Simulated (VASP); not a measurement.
Energy against volume of Cu$_{3}$Au (L1_2). Computed with PBE GGA, VASP's PBE PAW potentials (set 64) (plane waves; VASP). Numerical set-up: 520 eV cut-off, 8×8×8 Γ-centred mesh, first-order Methfessel-Paxton smearing of 0.10 eV, potentials Cu Au.

```csv
V (Å³/atom),E (eV/atom)
13.105,-3.63791
13.510,-3.64538
13.915,-3.64194
14.320,-3.62948
```

Problem. Fit these four points and predict the energy of the run at 12.699 Å³/atom.

Solution. A cubic in V^(−2/3), the third-order Birch-Murnaghan form, passes through the four points with V0 = 13.57 Å³/atom and B0 = 140 GPa, and gives -3.6172 eV/atom there. The run gave -3.6174 eV/atom, -0.2 meV/atom from the fit; all five points give B0 = 140 GPa.

The compound is Cu3Au in the L1_2 structure. It was relaxed first.
